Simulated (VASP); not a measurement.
Input:

```yaml
crystal:
  lattice:
    - [3.68156, 0.00000, 0.00000]
    - [-1.84078, 3.18833, 0.00000]
    - [0.00000, 0.00000, 6.56555]
  atoms:
    - { symbol: Ca, position: [0.00000, 0.00000, 0.00000] }
    - { symbol: Mn, position: [0.33333, 0.66667, 0.62319] }
    - { symbol: Mn, position: [0.66667, 0.33333, 0.37681] }
    - { symbol: P, position: [0.66667, 0.33333, 0.70928] }
    - { symbol: P, position: [0.33333, 0.66667, 0.29072] }
```

Computed with LDA (Ceperley-Alder, Perdew-Zunger), VASP's LDA PAW potentials (set 64) (plane waves; VASP 6.6.1). Settings: 400 eV cut-off, 11×11×5 Γ-centred mesh, tetrahedra with Blöchl corrections, potentials Ca_sv Mn_pv P.

The run has a spin-polarised start. Other spin orders were not tried in this run. Another spin order may lie lower.

### Question
What does the run give for the cell moment, energy per atom (σ→0), band gap (on the k-mesh) with the smallest direct gap where there is one?

### Answer

| Property | Value |
|---|---|
| band gap (on the k-mesh) | none (metal, semimetal or under 0.01 eV) |
| cell moment | 1.97 μB |
| energy per atom (σ→0) | -7.633 eV/atom |

### Question
Give the moment on each site (PAW-sphere projection).

### Answer

```
site  moment (μB)
----  -----------
Ca1         -0.01
Mn2          1.00
Mn3          1.00
P4          -0.04
P5          -0.04
```

Total energies compare only between runs with the same potentials, cut-off and functional.

The structure comes from a computed database's CaMn2P2 entry (P-3m1); how it stands against other phases isn't given here. It was relaxed first, which changed the volume by -9 %.
